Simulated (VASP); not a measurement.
# SrHgTe3 (Pm-3m) in VASP: single point with PBEsol

Aim: the single point of SrHgTe3 with PBEsol.

Program: VASP 6.6.1. These are calculated values, not measurements. Logs are shortened: lines on timing, memory, paths and dates and some standing lists are left out, and cuts for length are marked.

### Step 1. The cell of the first run

The structure is cubic, space group Pm-3m (No. 221). The conventional cell has a = 5.604 Å, b = 5.604 Å, c = 5.604 Å, α = 90.00°, β = 90.00°, γ = 90.00°. Within 5.2 Å of Sr (site symmetry m-3m) lie 12 Te at 3.96 Å and 8 Hg at 4.85 Å. Within 3.7 Å of Hg (site symmetry m-3m) lie 6 Te at 2.80 Å. Te (site symmetry 4/mmm) has 2 Hg at 2.80 Å within 3.7 Å.

### Step 2. Single point, PBEsol

The input, INCAR:

```
ALGO = Normal
EDIFF = 1E-6
ENCUT = 500
GGA = PS
GGA_COMPAT = False
ISIF = 2
ISMEAR = -1
LASPH = True
LCHARG = False
LREAL = False
LWAVE = False
NBANDS = 28
NELM = 120
PREC = Accurate
SIGMA = 0.05
```

The input, KPOINTS:

```
k-points
0
Gamma
  4 4 4
```

The input, POSCAR:

```
SrHgTe3
1.0
    5.6042936086      0.0000000000      0.0000000000
    0.0000000000      5.6042936086      0.0000000000
    0.0000000000      0.0000000000      5.6042936086
Sr Hg Te
1 1 3
Direct
    0.0000000000      0.0000000000      0.0000000000
    0.5000000000      0.5000000000      0.5000000000
    0.5000000000      0.5000000000      0.0000000000
    0.0000000000      0.5000000000      0.5000000000
    0.5000000000      0.0000000000      0.5000000000
```

Potentials or basis: VASP PAW PBE potentials, release 64 (Sr_sv, Hg, Te).

Run with:

```console
> cat potpaw_PBE.64/Sr_sv/POTCAR potpaw_PBE.64/Hg/POTCAR potpaw_PBE.64/Te/POTCAR > POTCAR
> mpirun -np 1 vasp_std > vasp.out
```

OUTCAR:

```text
EDIFF = 1E-6
   ENCUT = 500
   GGA = PS
   ISIF = 2
   ISMEAR = -1
   LASPH = True
   LREAL = False
   NELM = 120
   PREC = Accurate

 ion  position               nearest neighbor table
   1  0.000  0.000  0.000-   3 3.96   4 3.96   5 3.96   4 3.96   5 3.96   3 3.96   4 3.96   4 3.96
                             3 3.96   5 3.96   5 3.96   3 3.96
   2  0.500  0.500  0.500-   3 2.80   4 2.80   5 2.80   3 2.80   5 2.80   4 2.80
   3  0.500  0.500  0.000-   2 2.80   2 2.80   1 3.96   1 3.96   1 3.96   1 3.96
   4  0.000  0.500  0.500-   2 2.80   2 2.80   1 3.96   1 3.96   1 3.96   1 3.96
   5  0.500  0.000  0.500-   2 2.80   2 2.80   1 3.96   1 3.96   1 3.96   1 3.96

  LATTYP: Found a simple cubic cell.
 ALAT       =     5.6042936086

  Lattice vectors:

 A1 = (   5.6042936086,   0.0000000000,   0.0000000000)
 A2 = (   0.0000000000,   5.6042936086,   0.0000000000)
 A3 = (   0.0000000000,   0.0000000000,   5.6042936086)

Analysis of symmetry for initial positions (statically):
=====================================================================
 Subroutine PRICEL returns:
 Original cell was already a primitive cell.

 Routine SETGRP: Setting up the symmetry group for a
 simple cubic supercell.

 Subroutine GETGRP returns: Found 48 space group operations
 (whereof 48 operations were pure point group operations)
 out of a pool of 48 trial point group operations.

The static configuration has the point symmetry O_h .

Analysis of symmetry for dynamics (positions and initial velocities):
=====================================================================
 Subroutine PRICEL returns:
 Original cell was already a primitive cell.

 Routine SETGRP: Setting up the symmetry group for a
 simple cubic supercell.

 Subroutine GETGRP returns: Found 48 space group operations
 (whereof 48 operations were pure point group operations)
 out of a pool of 48 trial point group operations.

The dynamic configuration has the point symmetry O_h .

 Subroutine INISYM returns: Found 48 space group operations
 (whereof 48 operations are pure point group operations),
 and found     1 'primitive' translations

----------------------------------------------------------------------------------------

                                     Primitive cell

  volume of cell :     176.0203

  direct lattice vectors                    reciprocal lattice vectors
     5.604293609  0.000000000  0.000000000     0.178434620  0.000000000  0.000000000
     0.000000000  5.604293609  0.000000000     0.000000000  0.178434620  0.000000000
     0.000000000  0.000000000  5.604293609     0.000000000  0.000000000  0.178434620

  length of vectors
     5.604293609  5.604293609  5.604293609     0.178434620  0.178434620  0.178434620

  position of ions in fractional coordinates (direct lattice)
     0.000000000  0.000000000  0.000000000
     0.500000000  0.500000000  0.500000000
     0.500000000  0.500000000  0.000000000
     0.000000000  0.500000000  0.500000000
     0.500000000  0.000000000  0.500000000

  ion indices of the primitive-cell ions
   primitive index   ion index
                 1           1
                 2           2
                 3           3
                 4           4
                 5           5

----------------------------------------------------------------------------------------

 KPOINTS: k-points

Automatic generation of k-mesh.
 Grid dimensions read from file:
 generate k-points for:    4    4    4

 Generating k-lattice:

  Cartesian coordinates                     Fractional coordinates (reciprocal lattice)
     0.044608655  0.000000000  0.000000000     0.250000000  0.000000000  0.000000000
     0.000000000  0.044608655  0.000000000     0.000000000  0.250000000  0.000000000
     0.000000000  0.000000000  0.044608655     0.000000000  0.000000000  0.250000000

  Length of vectors
     0.044608655  0.044608655  0.044608655

  Shift w.r.t. Gamma in fractional coordinates (k-lattice)
     0.000000000  0.000000000  0.000000000

 Subroutine IBZKPT returns following result:
 ===========================================

 Found     10 irreducible k-points:

 Following reciprocal coordinates:
            Coordinates               Weight
  0.000000  0.000000  0.000000      1.000000
  0.250000  0.000000  0.000000      6.000000
  0.500000  0.000000  0.000000      3.000000
  0.250000  0.250000  0.000000     12.000000
  0.500000  0.250000  0.000000     12.000000
  0.500000  0.500000  0.000000      3.000000
  0.250000  0.250000  0.250000      8.000000
  0.500000  0.250000  0.250000     12.000000
  0.500000  0.500000  0.250000      6.000000
  0.500000  0.500000  0.500000      1.000000
   k-points           NKPTS =     10   k-points in BZ     NKDIM =     10   number of bands    NBANDS=     28
   number of dos      NEDOS =    301   number of ions     NIONS =      5
   total plane-waves  NPLWV =  74088
   dimension x,y,z NGX =    42 NGY =   42 NGZ =   42
   dimension x,y,z NGXF=    84 NGYF=   84 NGZF=   84
   ions per type =               1   1   3
   NGX,Y,Z   is equivalent  to a cutoff of  12.46, 12.46, 12.46 a.u.
   NGXF,Y,Z  is equivalent  to a cutoff of  24.92, 24.92, 24.92 a.u.
 SYSTEM =  unknown system
   PREC   = accura    normal or accurate (medium, high low for compatibility)
   ISTART =      0    job   : 0-new  1-cont  2-samecut
   ICHARG =      2    charge: 1-file 2-atom 10-const
   ISPIN  =      1    spin polarized calculation?
   LNONCOLLINEAR =      F non collinear calculations
   LSORBIT =      F    spin-orbit coupling
   LASPH  =      T    aspherical Exc in radial PAW
   ENCUT  =  500.0 eV  36.75 Ry    6.06 a.u.  10.22 10.22 10.22*2*pi/ulx,y,z
   NELM   =    120;   NELMIN=  2; NELMDL= -5     # of ELM steps
   EDIFF  = 0.1E-05   stopping-criterion for ELM
   LREAL  =      F    real-space projection
   EDIFFG = 0.1E-04   stopping-criterion for IOM
   NSW    =      0    number of steps for IOM
   IBRION =     -1    ionic relax: 0-MD 1-quasi-New 2-CG
   NFREE  =      0    steps in history (QN), initial steepest desc. (CG)
   ISIF   =      2    stress and relaxation
   ISYM   =      2    0-nonsym 1-usesym 2-fastsym
   POTIM  = 0.5000    time-step for ionic-motion
   TEBEG  =    0.0;   TEEND  =   0.0 temperature during run
   PSTRESS=    0.0 pullay stress
   NELECT =      40.0000    total number of electrons
   NUPDOWN=      -1.0000    fix difference up-down
   EMIN   =  10.00;   EMAX   =-10.00  energy-range for DOS
   EFERMI =   0.00;   METHOD = LEGACY
   ISMEAR =    -1;   SIGMA  =   0.05  broadening in eV -4-tet -1-fermi 0-gaus
   EFERMI_NEDOS =   21; number of points for ismear=-14 and -15
   IALGO  =     38    algorithm
   IMIX   =      4    mixing-type and parameters
     AMIX     =   0.40;   BMIX     =  1.00
     AMIX_MAG =   1.60;   BMIX_MAG =  1.00
  volume/ion in A,a.u.               =      35.20       237.57
  Fermi-wavevector in a.u.,A,eV,Ry     =   0.999019  1.887873 13.579157  0.998040
  Thomas-Fermi vector in A             =   2.131282
   LORBIT       =      0    0 simple, 1 ext, 2 COOP (PROOUT), +10 PAW based schemes
   GGA     = PS    functional components
   LHFCALC =     F    Hartree Fock is set to
   AEXX    =    0.0000 exact exchange contribution
   IVDW    =     0    specifies the selected vdW correction
   LEPSILON=     F    determine dielectric tensor
   LRPA    =     F    only Hartree local field effects (RPA)
 non-spin polarized calculation
  energy-cutoff  :      500.00
  volume of cell :      176.02
 maximum number of plane-waves:      4492
 NGX is ok and might be reduce to    42
   NGX = 21   NGY = 21   NGZ = 21

 number of electron      40.0000006 magnetization

 Free energy of the ion-electron system (eV)
  ---------------------------------------------------
  ext. energy  EPLUGINS =         0.00000000
  ---------------------------------------------------
  free energy    TOTEN  =       -14.21265361 eV

  energy without entropy =      -14.16216651  energy(sigma->0) =      -14.18741006

 E-fermi :   3.6880     XC(G=0):  -8.9474

 val. band max:        3.6528335151   @ k =   0.5000   0.2500   0.2500
 cond. band min:       3.7186863500   @ k =   0.5000   0.2500   0.2500
 fundamental gap:      0.0658528349
 Fermi energy:         3.6880296692

 k-point     1 :       0.0000    0.0000    0.0000
  band No.  band energies     occupation
      1     -32.7031      2.00000
      2     -14.6239      2.00000
      3     -14.6239      2.00000
      4     -14.6239      2.00000
      5      -8.1971      2.00000
      6      -6.9101      2.00000
[... 20 lines left out ...]
     27       6.5898      0.00000
     28       6.5898      0.00000

 k-point     2 :       0.2500    0.0000    0.0000
  band No.  band energies     occupation
      1     -32.7031      2.00000
      2     -14.6272      2.00000
      3     -14.6235      2.00000
      4     -14.6235      2.00000
      5      -8.0192      2.00000
      6      -6.9011      2.00000
[... 20 lines left out ...]
     27       7.2353      0.00000
     28       7.2353      0.00000

 k-point     3 :       0.5000    0.0000    0.0000
  band No.  band energies     occupation
      1     -32.7031      2.00000
      2     -14.6306      2.00000
      3     -14.6232      2.00000
      4     -14.6232      2.00000
      5      -7.8013      2.00000
      6      -6.8921      2.00000
[... 20 lines left out ...]
     27       7.8540      0.00000
     28       8.2344      0.00000

 k-point     4 :       0.2500    0.2500    0.0000
  band No.  band energies     occupation
      1     -32.7031      2.00000
      2     -14.6269      2.00000
      3     -14.6265      2.00000
      4     -14.6232      2.00000
      5      -7.8357      2.00000
      6      -6.8873      2.00000
[... 144 lines left out ...]
     27       7.7626      0.00000
     28       8.1362      0.00000

 k-point     9 :       0.5000    0.5000    0.2500
  band No.  band energies     occupation
      1     -32.7030      2.00000
      2     -14.6284      2.00000
      3     -14.6284      2.00000
      4     -14.6251      2.00000
      5      -7.1415      2.00000
      6      -6.8069      2.00000
[... 20 lines left out ...]
     27       7.8141      0.00000
     28       8.0546      0.00000

 k-point    10 :       0.5000    0.5000    0.5000
  band No.  band energies     occupation
      1     -32.7029      2.00000
      2     -14.6277      2.00000
      3     -14.6277      2.00000
      4     -14.6277      2.00000
      5      -6.7959      2.00000
      6      -6.7959      2.00000
[... 20 lines left out ...]
     27       7.5606      0.00000
     28       7.9531      0.00000

------------------------ aborting loop because EDIFF is reached ----------------------------------------

  FORCE on cell =-STRESS in cart. coord.  units (eV):
  Direction    XX          YY          ZZ          XY          YZ          ZX
  --------------------------------------------------------------------------------------
  -------------------------------------------------------------------------------------
  Total       -0.0787883     -0.0787883     -0.0787883      0.0000000      0.0000000     -0.0000000
  in kB       -0.7171494     -0.7171494     -0.7171494      0.0000000      0.0000000     -0.0000000
  external PRESSURE =      -0.7171494 kB  Pullay stress =       0.0000000 kB

 VOLUME and BASIS-vectors are now :
 -----------------------------------------------------------------------------
  energy-cutoff  :      500.00
  volume of cell :      176.02
      direct lattice vectors                 reciprocal lattice vectors
     5.604293609  0.000000000  0.000000000     0.178434620  0.000000000  0.000000000
     0.000000000  5.604293609  0.000000000     0.000000000  0.178434620  0.000000000
     0.000000000  0.000000000  5.604293609     0.000000000  0.000000000  0.178434620

 POSITION                                       TOTAL-FORCE (eV/Angst)
 -----------------------------------------------------------------------------------
      0.00000      0.00000      0.00000         0.000000      0.000000      0.000000
      2.80215      2.80215      2.80215         0.000000      0.000000      0.000000
      2.80215      2.80215      0.00000         0.000000      0.000000      0.000000
      0.00000      2.80215      2.80215         0.000000      0.000000      0.000000
      2.80215      0.00000      2.80215         0.000000      0.000000      0.000000
 -----------------------------------------------------------------------------------
    total drift:                                0.000000     -0.000000     -0.000000

  FREE ENERGIE OF THE ION-ELECTRON SYSTEM (eV)
  ---------------------------------------------------
  free  energy   TOTEN  =       -14.2126536108 eV

  energy  without entropy=      -14.1621665070  energy(sigma->0) =      -14.18741006
```

Wall time 49 s (1 thread of Intel Xeon 8481C, shared host); peak memory 0.28 GiB.

What came out:

```
Free energy            : -14.2127 eV
Pressure               : -0.1 GPa
Band gap on the k mesh : zero (bands 20 and 21 overlap by 1.85 eV)
```

Caveat: the PAW data sets were made with another functional, which shifts forces and pressure a little; spin-orbit coupling is left out, which moves the levels of the heavy elements.

The gap in the log of VASP goes by the Fermi energy; the results here count the filled bands.